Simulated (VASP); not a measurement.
Calculation: PBEsol GGA, VASP's PBE PAW potentials (set 64) (plane waves; VASP).

The input files of a VASP run:

KPOINTS:
```
Automatic mesh
0
Gamma
11 11 11
0 0 0
```

### POSCAR
```
AlN
1
    0.0000000000     2.0730640957     2.0730640957
    2.0730640957    -0.0000000000     2.0730640957
    2.0730640957     2.0730640957    -0.0000000000
Al N
1 1
Direct
  0.0000000000   0.0000000000   0.0000000000
  0.2500000000   0.2500000000   0.2500000000
```

INCAR:
```
! general
SYSTEM  = AlN
PREC    = Accurate
ENCUT   = 620   ! plane-wave cut-off (eV)
LREAL   = .FALSE.   ! projection in real space or not
LASPH   = .TRUE.   ! aspherical one-centre terms

! electronic loop
EDIFF   = 1E-6
NELM    = 100
ALGO    = Normal

! smearing
ISMEAR  = 0
SIGMA   = 0.05   ! width (eV)

! functional
GGA     = PS   ! PBEsol

! ions
IBRION  = 2   ! conjugate gradients
NSW     = 40
ISIF    = 3
EDIFFG  = -0.02   ! ionic stop
PSTRESS = 450   ! kbar

! output
LWAVE   = .FALSE.
LCHARG  = .FALSE.
```

POTCAR, in this order: Al N (PBE.64 set). Program: vasp_std.

Output

OSZICAR:
```
       N       E                     dE             d eps       ncg     rms          rms(c)
DAV:   1     0.145835730677E+02    0.14584E+02   -0.46058E+03   920   0.983E+02
DAV:   2    -0.172537514364E+02   -0.31837E+02   -0.30354E+02  1192   0.178E+02
DAV:   3    -0.178167210459E+02   -0.56297E+00   -0.56297E+00  1104   0.290E+01
DAV:   4    -0.178182688300E+02   -0.15478E-02   -0.15478E-02  1352   0.139E+00
DAV:   5    -0.178182724708E+02   -0.36408E-05   -0.36408E-05  1152   0.469E-02    0.922E+00
DAV:   6    -0.152927255207E+02    0.25255E+01   -0.12186E+01  1056   0.251E+01    0.324E+00
DAV:   7    -0.152405008438E+02    0.52225E-01   -0.20539E-01  1064   0.397E+00    0.216E+00
DAV:   8    -0.152227283398E+02    0.17773E-01   -0.17622E-02   976   0.184E+00    0.395E-01
DAV:   9    -0.152225437115E+02    0.18463E-03   -0.65463E-04  1336   0.216E-01    0.221E-01
DAV:  10    -0.152225811169E+02   -0.37405E-04   -0.10629E-04   976   0.921E-02    0.617E-02
DAV:  11    -0.152225793135E+02    0.18034E-05   -0.52075E-06  1024   0.210E-02    0.774E-03
DAV:  12    -0.152225795689E+02   -0.25533E-06   -0.14819E-07   544   0.499E-03
   1 F= -.10217971E+02 E0= -.10217971E+02  d E =-.102180E+02
```

File OUTCAR:
```
------------------------ aborting loop because EDIFF is reached ----------------------------------------
  FORCE on cell =-STRESS in cart. coord.  units (eV):
  Direction    XX          YY          ZZ          XY          YZ          ZX
  --------------------------------------------------------------------------------------
  Total        5.0066937      5.0066937      5.0066937      0.0000000      0.0000000     -0.0000000
  in kB      450.1874885    450.1874885    450.1874885      0.0000000      0.0000000     -0.0000000
  external PRESSURE =       0.1874885 kB  Pullay stress =     450.0000000 kB
  volume of cell :       17.82
      direct lattice vectors                 reciprocal lattice vectors
     0.000000000  2.073064096  2.073064096    -0.241188876  0.241188876  0.241188876
     2.073064096  0.000000000  2.073064096     0.241188876 -0.241188876  0.241188876
     2.073064096  2.073064096  0.000000000     0.241188876  0.241188876 -0.241188876
  FREE ENERGIE OF THE ION-ELECTRON SYSTEM (eV)
  ---------------------------------------------------
  free  energy   TOTEN  =       -15.2225795689 eV

  energy  without entropy=      -15.2225795689  energy(sigma->0) =      -15.22257957
  enthalpy is  TOTEN    =       -10.2179709797 eV   P V=        5.0046085892

 reached required accuracy - stopping structural energy minimisation
```
(Selected blocks of OUTCAR.)

File OUTCAR:
```
 val. band max:        7.4534121363   @ k =  -0.0909   0.0909   0.0000

 cond. band min:      10.8400124286   @ k =   0.4545   0.4545   0.0000


 Fermi energy:         7.6637625084

 k-point     1 :       0.0000    0.0000    0.0000
  band No.  band energies     occupation
      1      -8.4718      2.00000
      2       7.4531      2.00000
      3       7.4531      2.00000
      4       7.4531      2.00000
      5      13.0405      0.00000
      6      21.5372      0.00000
      7      21.5372      0.00000
      8      21.5372      0.00000

 k-point     2 :       0.0909    0.0000    0.0000
  band No.  band energies     occupation
      1      -8.3256      2.00000
      2       6.7533      2.00000
      3       7.4092      2.00000
      4       7.4092      2.00000
      5      13.5707      0.00000
      6      21.1964      0.00000
      7      21.6711      0.00000
      8      21.6711      0.00000

 k-point     3 :       0.1818    0.0000    0.0000
  band No.  band energies     occupation
      1      -7.9024      2.00000
      2       5.2171      2.00000
      3       7.2961      2.00000
      4       7.2961      2.00000
      5      14.5741      0.00000
      6      20.4272      0.00000
      7      21.5611      0.00000
      8      21.5611      0.00000

 k-point     4 :       0.2727    0.0000    0.0000
  band No.  band energies     occupation
      1      -7.2571      2.00000
      2       3.4929      2.00000
      3       7.1573      2.00000
      4       7.1573      2.00000
      5      15.4063      0.00000
      6      19.5842      0.00000
      7      20.7423      0.00000
      8      20.7423      0.00000

 k-point     5 :       0.3636    0.0000    0.0000
  band No.  band energies     occupation
      1      -6.5190      2.00000
      2       1.9539      2.00000
      3       7.0379      2.00000
      4       7.0379      2.00000
      5      15.9115      0.00000
      6      18.8461      0.00000
      7      19.9621      0.00000
...
```

The compound is AlN in the zinc blende structure, a metastable form; wurtzite is the usual one. It was relaxed first under an external pressure of 45 GPa.
